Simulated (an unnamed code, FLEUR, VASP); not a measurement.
**LaCu2Ge2 (I4/mmm, 5 atoms in the cell) computed with different codes at matched settings**

Self-consistent single point.

```xyz
5
Lattice="-2.1104 2.1104 5.0662 2.1104 -2.1104 5.0662 2.1104 2.1104 -5.0662" Properties=species:S:1:pos:R:3 pbc="T T T"
La     0.0000     0.0000     0.0000
Cu     2.1104     0.0000     2.5331
Cu     0.0000     2.1104     2.5331
Ge     0.0000     0.0000     6.3435
Ge     0.0000     0.0000     3.7889
```

Shared settings, as the unnamed code writes them: kpoints.mp_grid.grid = 7 7 7; scf.occupations.method = gaussian; scf.occupations.width = 0.0037 Ry. Potentials and cutoffs stand in the table.

```csv
code,model,pressure (GPa),largest force (eV/Å),cutoff
VASP,"PBEsol, VASP's PBE PAW potentials (set 64)",-3.93,0.005,300 eV
unnamed code,"PBEsol, PAW files made with PBE",-2.66,0.032,30.9 Ry
FLEUR,"PBEsol, all-electron FLAPW (FLEUR), scalar-relativistic valence",–,0.050,Kmax 3.8 1/bohr
```

A dash marks a value that a program does not give, or that is left out as unsure.

On the unnamed code's run: spin polarisation is off.

The spread over the programs that give each value: pressure within 1.27 GPa; largest force within 0.045 eV/Å.

FLEUR treats all electrons, but the usual bases taken here (sphere radii, linearisation, local orbitals, empty states) were not tested for convergence, so the values are no reference for the others. The unnamed code's pressure is given at a fixed set of plane waves, as the other plane-wave codes print theirs; with its correction for the finite basis it is -2.61 GPa.

VASP's run is marked for a possible Pulay error in its stress at this cutoff; no cutoff test was made.

The starting cell comes from a database of computed structures (which also holds hypothetical and non-ambient phases and stackings), without a prior relaxation at this level.

Left out of this page: Elk (not drawn, or without a comparable value).

Keys are those of the unnamed code.
